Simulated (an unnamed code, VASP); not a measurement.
# HfTeSe (1T-HfSeTe bilayer, AA): VASP beside the unnamed code

Wanted: the spread between two codes on one cell, functional and k mesh. The structure shown is the start of the unnamed-code relaxation below; VASP solves that cell, so the two are compared at the walk's first step.

Program: the unnamed code. Level of theory: plane waves, with VASP 6.6.1 beside it; r2SCAN with D4. Results are calculated unless marked as measured.

## (1) The structure

The cell holds 6 atoms: 2 Te, 2 Hf and 2 Se. Cell: a = 3.865 Å, b = 3.865 Å, c = 52.001 Å, α = 90.0°, β = 90.0°, γ = 120.0°. Vacuum lies along c.

## (2) the unnamed code: relaxation, r2SCAN with D4

The unnamed code runs on its default PAW (the set named soft_2) files.

The two programs are compared at the cell with which this relaxation starts, whose forces are those of its first step.

input.yaml reads:

```yaml
crystal:
  lattice:
    - [3.865, 0.0, 0.0]
    - [-1.9325, 3.3471881856, 0.0]
    - [0.0, 0.0, 52.0011573858]
  atoms:
    - { symbol: Te, position: [0.6666666667, 0.3333333333, 0.3990295802] }
    - { symbol: Hf, position: [0.0, 0.0, 0.4368660604] }
    - { symbol: Se, position: [0.3333333333, 0.6666666667, 0.4692314541] }
    - { symbol: Te, position: [0.6666666667, 0.3333333333, 0.5307685459] }
    - { symbol: Hf, position: [0.0, 0.0, 0.5686050262] }
    - { symbol: Se, position: [0.3333333333, 0.6666666667, 0.6009704198] }
  periodic: [true, true, false]
kpoints:
  mp_grid: { grid: [12, 12, 1] }
hamiltonian:
  xc: r2scan
  dispersion: d4
scf:
  occupations: { method: fermi_dirac, width: 0.05 }
  convergence: { dr2_threshold: 1.0e-09 }
relax:
  f_tol: 0.004
  max_steps: 90
  cell: {}
output:
  write_potential: true
  write_density: true
  volumetric_format: npy
```

Launch:

```
$ dft run input.yaml --threads 8 --pin off --max-ram 12288MiB --backend cpu --events-out ev --progress --plain --runs-dir out
```

Numbers of over 12 decimals in the logs are rounded to 6 here.

The log of the run:

```text
Warning: relax.cell: scf.convergence.dr2_threshold = 1e-9 eV is looser than the 1.42756039621e-10 eV advised for a relaxation that steers and ends on the stress (1e-10 eV for each atom of the cell: 6, times the square of relax.cell.stress_2d_tol = 0.05 N/m over 20.5 Å (the atoms' height at the walk's start and 5 Å past either face), 2.439e-2 GPa, over a crystal's default 0.05). What an SCF threshold leaves in a stress goes as its square root, and in the free energy as the threshold itself, and one threshold admits the most on a small cell: [figures from the program's tests cut] Set scf.convergence.dr2_threshold to 1.42756039621e-10 eV or tighter. [rest of the remark cut]
Engine: dft, x86_64-unknown-linux-gnu
Pseudopotentials: kind: paw
Pseudopotential: Te, paw, valence charge 16, recommended cutoff 500 eV (meta_gga), Te.paw
Pseudopotential: Hf, paw, valence charge 26, recommended cutoff 500 eV (meta_gga), Hf.paw
Pseudopotential: Se, paw, valence charge 16, recommended cutoff 500 eV (meta_gga), Se.paw
Functional definition: r2SCAN
  parameter k0 = 0.174
  parameter k1 = 0.065
  parameter a1 = 4.9479
  exchange = r2scan_x(k0 = k0, k1 = k1, a1 = a1)
  correlation = r2scan_c
Crystal: 6 atoms, lattice volume = 672.733 Å³
Basis set: ecut = 500 eV, 16947 PW (Γ), exchange–correlation on 120×120×1536 points (64 copies of the dense FFT grid, shifted against one another)
Bands: 70, of which v1, the nominal top of the filled ones, is band 58 counted from 1 (57 counted from 0)
Symmetry: 6 space group operations
Space group: P3m1 (ITA 156), of the structure as read, at distance tolerance 8.8e-5 Å
k-points: 19 of 144 (time reversal used)
Non-local potential: Te, projectors of the file, l = 0: 2, l = 1: 2, l = 2: 2, l = 3: 2
Non-local potential: Hf, projectors of the file, l = 0: 3, l = 1: 2, l = 2: 2, l = 3: 3
Non-local potential: Se, projectors of the file, l = 0: 2, l = 1: 2, l = 2: 3, l = 3: 1
PAW form: soft (Blöchl's): semilocal exchange-correlation on the pseudo side does not see the compensation charge
PAW frozen core: Te, regenerated for the run's functional (the file was generated under x = pbe(κ = 0.804, μ = 0.219515), c = pbe(β = 0.066725))
PAW frozen core: Hf, regenerated for the run's functional (the file was generated under x = pbe(κ = 0.804, μ = 0.219515), c = pbe(β = 0.066725))
PAW frozen core: Se, regenerated for the run's functional (the file was generated under x = pbe(κ = 0.804, μ = 0.219515), c = pbe(β = 0.066725))
PAW one-centre angular grid: Te, 590 points (default); XC on 160 Gauss nodes
PAW one-centre angular grid: Hf, 974 points (default); XC on 160 Gauss nodes
PAW one-centre angular grid: Se, 590 points (default); XC on 160 Gauss nodes
Initial density: superposition of atomic densities (neutral atoms: chi_scale 0, normalization atom), corrected by the library's trained network
Initial wavefunctions: pseudopotential atomic-orbital guess
Functional: x = r2scan, c = r2scan; τ floored in thin density (d = 2e-4 eV/Å³)
SCF iter   1: F=—  HF=-56419.512852 eV  |F-HF|=—  |Δ(HF+E_count)|=         —  Δρ=3.39e-3  dr2=9.53e-1  dr2_τ=1.02e-1  ethr=1.77e-3  ⟨swp⟩=10.7  Hψ=6705  notcnv=0  defer=26
preconditioner: auto → LDOS  [metal: Δε(μ)=0.078 eV  Ē_g=12.315 eV  σ=0.050 eV  W_gap=0.36  n_scr=110 (ndim 8)  ℏωp=11.1 eV  f_vac=0.731  D(μ)=0.96/eV (n_scr^D=8)  β→1.0]
SCF iter   2: F=—  HF=-56419.892423 eV  |F-HF|=—  |Δ(HF+E_count)|=   3.80e-1  Δρ=7.24e-3  dr2=6.09e0  dr2_τ=3.06e-2  ethr=8.21e-4  ⟨swp⟩=4.6  Hψ=3268  notcnv=0  defer=68  recentre
SCF iter   3: F=—  HF=-56419.477192 eV  |F-HF|=—  |Δ(HF+E_count)|=   4.15e-1  Δρ=1.67e-3  dr2=1.71e-1  dr2_τ=1.12e-3  ethr=8.21e-4  ⟨swp⟩=4.9  Hψ=3216  notcnv=0  defer=67
SCF iter   4: F=—  HF=-56419.469660 eV  |F-HF|=—  |Δ(HF+E_count)|=   7.53e-3  Δρ=6.24e-4  dr2=8.64e-3  dr2_τ=3.48e-4  ethr=1.48e-4  ⟨swp⟩=3.1  Hψ=2396  notcnv=0  defer=63
SCF iter   5: F=—  HF=-56419.469793 eV  |F-HF|=—  |Δ(HF+E_count)|=   1.33e-4  Δρ=2.88e-4  dr2=1.19e-3  dr2_τ=4.68e-5  ethr=7.45e-6  ⟨swp⟩=3.2  Hψ=2420  notcnv=0  defer=63
SCF iter   6: F=—  HF=-56419.469724 eV  |F-HF|=—  |Δ(HF+E_count)|=   6.90e-5  Δρ=1.03e-4  dr2=4.38e-4  dr2_τ=1.23e-5  ethr=1.02e-6  ⟨swp⟩=3.0  Hψ=2402  notcnv=0  defer=63
SCF iter   7: F=—  HF=-56419.469675 eV  |F-HF|=—  |Δ(HF+E_count)|=   4.91e-5  Δρ=2.94e-5  dr2=1.28e-5  dr2_τ=6.20e-7  ethr=3.78e-7  ⟨swp⟩=3.0  Hψ=1834  notcnv=0  defer=63
[...]
relax step   6: F+E_penalty+E_count = -56420.09419860 eV  Δ(F+E_penalty+E_count) = -9.104e-5 eV  max|allowed force component| = 2.597e-3 eV/Å  Δτ_max = 0.0000 Å  P = +0.006 N/m  Ω = 677.062 Å³  fix = [c, alpha, beta]  reactions: c +0.000 N/m  stress off target by 5.52e-3 N/m on what of the cell is left free  SCF on the basis re-selected at this cell (its energy is not comparable with the rows above)  (10 SCF iters)
basis re-selected at this cell: Δ(F+E_penalty+E_count) = -9.104e-5 eV, ΔP = +0.001 N/m vs the last step (what re-selecting the basis moved, of the pressure what is left beyond the Pulay correction that the steps carried, after the strain that the cell walked since its last selection, with what the two solves' SCF thresholds leave and, on support functions, any second-order correction that the steps lacked; it is no m [...]
WARN: The output density's exchange-correlation potential varies sharply where the density is thin. Do not read a vacuum level from v_tot or v_xc, or from such a field of the output density. On a cell that repeats whose density bears no net charge and no dipole along the vacuum's axis use v_es (v_loc + v_h of the components); under efield.dipole_correction with no amplitude use v_es + v_field, which holds any externa [...]
SCF converged after 10 iterations
an eigenvalue changed by more than its tolerance at an iteration that met the thresholds in force, so the SCF went on 2 times, its first undamped step at iteration 8: the last check found none over its tolerance
Free energy (F): -56420.094199 eV
Harris-Foulkes:  -56420.094199 eV  (|F-HF|=1.58e-9)
Internal energy: -56420.091449 eV  (E = F + TS)
E sigma→0 (E₀):  -56420.092824 eV
Entropy (-TS):   -0.002750 eV (-0.458 meV/atom)
Fermi energy:    -4.892931 eV
--- Per-component energies (eV) ---
  E_band       = -3494.761979
  E_kinetic    = 1440.332981
  E_local      = -855052.986188  (includes V_loc(G=0)·N_el)
  E_nonlocal   = -4309.584481
  E_hartree    = 426457.009021
  E_xc         = -993.352296
  E_vxc        = -1020.244104  (∫ρ·V_xc dr)
  E_paw        = -27123.818539  (= ΣΔE_a)
  E_vpaw       = 2481.015657  (= ΣTr[D̂ρ^β])
  E_aug_tail   = -0.000494  (compensation charges beyond the density's cutoff)
  E_vtau       = 52.685827  (kinetic-family band-sum trace: ∫τ·v_τ [+ j·A + Jᵃ·Aᵃ] dr)
  E_ewald      = 403165.167775
  E_disp       = -0.542443  (pairwise vdW)
  E_core_change = -2.316786  (= ΣΔE_core)
  E_smearing   = -0.002750  (= −TS)
  E_closure    = -0.000000  (closes the sum)
  Σ components = -56420.094199   (vs F -56420.094199, Δ=0.00e0)
--- Forces (eV/Å), atoms counted from 1 ---
  atom   1  Te     0.00000000     0.00000000    -0.00259638
  atom   2  Hf     0.00000000    -0.00000000     0.00208034
  atom   3  Se     0.00000000    -0.00000000     0.00088630
  atom   4  Te     0.00000000     0.00000000    -0.00175806
  atom   5  Hf     0.00000000    -0.00000000    -0.00000923
  atom   6  Se     0.00000000    -0.00000000     0.00140252
  max |Σ_I F_I| component: 5.48e-6 eV/Å
--- 2D stress c σ (N/m, compression-positive) ---
        0.005519       0.000000      -0.000000
        0.000000       0.005519       0.000000
       -0.000000       0.000000       0.000000
  P = ½ c Tr σ = 0.0055 N/m
--- Band table (eV; the first three rows and the last of 19) ---
  k-point 0: bands = [... 54 lower, -5.0275, -5.0275, -4.9588, -4.9588, -3.9761, -3.9761, -3.9653, -3.9653, ... 8 higher]
  k-point 1: bands = [... 54 lower, -5.7035, -5.6342, -5.3321, -5.2579, -3.9093, -3.9043, -3.6488, -3.6357, ... 8 higher]
  k-point 2: bands = [... 54 lower, -6.5003, -6.0083, -5.7906, -5.7132, -4.0813, -4.0610, -3.1421, -3.1245, ... 8 higher]
  k-point 18: bands = [... 54 lower, -7.7469, -7.6476, -7.5047, -7.4110, -3.2751, -3.2374, -2.8661, -2.7329, ... 8 higher]
  the weakly bound empty levels are not read free of the cell's end (no_gap_told)
--- Relaxed structure (5 steps of the walk, 5 accepted, 1 SCFs on fresh bases) ---
  F+E_penalty+E_count = -56420.09419860 eV   max|allowed force component| = 2.597e-3 eV/Å   (the final SCF, on the basis selected at the relaxed cell)
  cell:  # Å, volume = 677.0620 Å³
    - [3.877416, -9.189735229085466e-19, 0]
    - [-1.938708, 3.357941, 0]
    - [0, 0, 52.0011573858]
  atoms:
    - { symbol: Te, position: [0.666667, 0.333333, 0.404595] }
    - { symbol: Hf, position: [1.414287584620869e-18, 0, 0.439706] }
    - { symbol: Se, position: [0.333333, 0.666667, 0.467726] }
    - { symbol: Te, position: [0.666667, 0.333333, 0.531743] }
    - { symbol: Hf, position: [-8.772566748868843e-19, 0, 0.566843] }
    - { symbol: Se, position: [0.333333, 0.666667, 0.594858] }
```

Elapsed: 3.8 min, on 8 threads of Intel Xeon Platinum 8259CL at 2.50GHz (Skylake/Cascade Lake), shared host; peak memory 4.1 GiB.

## (3) VASP: single point, r2SCAN with D4, start cell

The same cell, functional, mesh and smearing now go to VASP, with its own data sets.

Lines of VASP's logs that name or quote its potential files are left out.

INCAR reads:

```
SYSTEM = HfTeSe
PREC = Accurate
ENCUT = 440
EDIFF = 1E-06
NELM = 300
ISMEAR = -1
SIGMA = 0.05
LREAL = .FALSE.
ALGO = Normal
METAGGA = R2SCAN
IVDW = 13
VDW_S6 = 1
VDW_S8 = 0.6018749
VDW_A1 = 0.51559235
VDW_A2 = 5.77342911
LASPH = .TRUE.
NBANDS = 28
LORBIT = 11
LWAVE = .FALSE.
LCHARG = .FALSE.
ISIF = 2
LDIPOL = .TRUE.
IDIPOL = 3
DIPOL = 0.5 0.5 0.501
LVHAR = .TRUE.
GGA_COMPAT = .FALSE.
EFERMI = MIDGAP
NELMDL = -8
LMIXTAU = .TRUE.
KPAR = 2
AMIX = 0.1
BMIX = 1E-04
```

POSCAR reads:

```
HfTeSe
1.0
    3.8650000000      0.0000000000      0.0000000000
   -1.9325000000      3.3471880000      0.0000000000
    0.0000000000      0.0000000000     52.0011570000
Te Hf Se
2 2 2
Direct
    0.6666666169      0.3333332337      0.3990295831
    0.6666666169      0.3333332337      0.5307685558
    0.9999999502      0.9999999004      0.4368660682
    0.9999999502      0.9999999004      0.5686050216
    0.3333332836      0.6666665670      0.4692314634
    0.3333332836      0.6666665670      0.6009704169
```

KPOINTS reads:

```
Automatic mesh
0
Gamma
12 12 1
0 0 0
```

Potentials, in the order of the species: Te, Hf_pv and Se (PBE family, release 64).

Launch:

```
$ mpirun -np 2 vasp_std
```

The log of the run:

```text
[banner, memory and clock lines left out]
running    2 mpi-ranks, on    1 nodes
 distrk:  each k-point on    1 cores,    2 groups
 distr:  one band on    1 cores,    1 groups

 POSCAR found type information on POSCAR TeHfSe
 POSCAR found :  3 types and       6 ions
|                                                                             |
|               ----> ADVICE to this user running VASP <----                  |
|                                                                             |
|     You enforced a specific xc type in the INCAR file but a different       |
|     [... a line on the potential file left out ...]
|     I HOPE YOU KNOW WHAT YOU ARE DOING!                                     |
|                                                                             |

 LDA part: xc-table for (None), standard interpolation
|                                                                             |
|           W    W    AA    RRRRR   N    N  II  N    N   GGGG   !!!           |
|           W    W   A  A   R    R  NN   N  II  NN   N  G    G  !!!           |
|           W    W  A    A  R    R  N N  N  II  N N  N  G       !!!           |
|           W WW W  AAAAAA  RRRRR   N  N N  II  N  N N  G  GGG   !            |
|           WW  WW  A    A  R   R   N   NN  II  N   NN  G    G                |
|           W    W  A    A  R    R  N    N  II  N    N   GGGG   !!!           |
|                                                                             |
|     One of the lattice vectors is very long (>50 A), but AMIN is rather     |
|     large. This can spoil convergence since charge sloshing might occur     |
|     along the long lattice vector. If problems with convergence are         |
|     observed, try to decrease AMIN to a smaller value (e.g. 0.01).          |
|     Note: This warning only applies if the self-consistency cycle is        |
|     used.                                                                   |
|                                                                             |

 POSCAR, INCAR and KPOINTS ok, starting setup
 FFT: planning ... GRIDC
 FFT: planning ... GRID_SOFT
 FFT: planning ... GRID
 WAVECAR not read
 entering main loop
       N       E                     dE             d eps       ncg     rms          rms(c)
DAV:   1     0.106799555043E+03    0.10680E+03   -0.16490E+04  1368   0.989E+02
DAV:   2    -0.154850367311E+03   -0.26165E+03   -0.25667E+03  1512   0.195E+02
DAV:   3    -0.187169419217E+03   -0.32319E+02   -0.32165E+02  1288   0.673E+01
DAV:   4    -0.188056015895E+03   -0.88660E+00   -0.88297E+00  1348   0.134E+01
DAV:   5    -0.188088754696E+03   -0.32739E-01   -0.32720E-01  1584   0.244E+00
DAV:   6    -0.188089123283E+03   -0.36859E-03   -0.36850E-03  1440   0.322E-01
DAV:   7    -0.188089138905E+03   -0.15622E-04   -0.15621E-04  1596   0.579E-02
DAV:   8    -0.188089139292E+03   -0.38637E-06   -0.38553E-06  1288   0.914E-03    0.564E+01
DAV:   9    -0.178560548528E+03    0.95286E+01   -0.13380E+00  1344   0.629E+00    0.547E+01
DAV:  10    -0.176906640692E+03    0.16539E+01   -0.13133E+02  1408   0.342E+01    0.232E+01
DAV:  11    -0.183296378193E+03   -0.63897E+01   -0.29090E+02  1496   0.476E+01    0.193E+01
DAV:  12    -0.202816572826E+03   -0.19520E+02   -0.47822E+02  1664   0.393E+01    0.345E+01
DAV:  13    -0.179092078678E+03    0.23724E+02   -0.23246E+02  1448   0.289E+01    0.111E+01
DAV:  14    -0.176958162951E+03    0.21339E+01   -0.16070E+01  1308   0.151E+01    0.478E+00
[...]
DAV:  50    -0.176669868561E+03   -0.20396E-03   -0.14963E-04  1448   0.496E-02    0.365E-01
DAV:  51    -0.176669808256E+03    0.60305E-04   -0.37028E-05  1184   0.277E-02    0.331E-01
DAV:  52    -0.176669862022E+03   -0.53766E-04   -0.16645E-05  1396   0.165E-02    0.352E-01
DAV:  53    -0.176669875246E+03   -0.13223E-04   -0.14190E-06   728   0.547E-03    0.355E-01
DAV:  54    -0.176669004397E+03    0.87085E-03   -0.10859E-02  1600   0.441E-01    0.318E-01
DAV:  55    -0.176669043854E+03   -0.39457E-04   -0.71958E-04  1176   0.970E-02    0.268E-01
DAV:  56    -0.176669034263E+03    0.95912E-05   -0.42909E-05  1444   0.245E-02    0.245E-01
DAV:  57    -0.176669034897E+03   -0.63341E-06   -0.51170E-06   980   0.108E-02
   1 F= -.17719703E+03 E0= -.17719267E+03  d E =-.872988E-02
```

Hardware: 2 MPI ranks of Intel Xeon 6975P-C (Granite Rapids), shared host.

[end of part 1 of 2]

[Lines on the potential files, build, host, timing and source positions are cut from VASP's logs without a mark.]

[Logs are printed without paths, hosts, clocks, repeated set-up lines and the standing remarks that a program may print on its own settings, such as how far it seeks lower states.]

[Hosts, paths, dates, database ids (printed as entryN), source tags and the programs' standing remarks are cut or masked in the printed files.]

[VASP runs that did not converge can be left out without a line of their own.]
